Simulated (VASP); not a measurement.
A 59-atom supercell of SrTiO3 (cubic perovskite) holds O vacancy in charge state +2. It is relaxed twice, with the total moment held at 0 and at 2 μB. Computed with PBE GGA, VASP's PBE PAW potentials (set 64) (plane waves; VASP). Run with PREC = Normal, LREAL = Auto, ISYM = 0, NELECT = 376.0, EDIFF = 1E-5, 400 eV cut-off, 1×1×1 Γ-centred mesh, Gaussian smearing of 0.050 eV, potentials Sr_sv Ti O.

The cell is charged, with a uniform compensating background. The supercell is sampled at Γ alone, which is coarse: total energies, pressure and levels can be off, energies of defects by several tenths of an eV.

**Question.** Which spin state lies lower, and by how much?

**Answer.** The state with 0 μB lies lower, by 2.23 eV.

The cell is a supercell with a defect, built from SrTiO3 (cubic perovskite, the ideal cubic form; the compound distorts at low or room temperature).
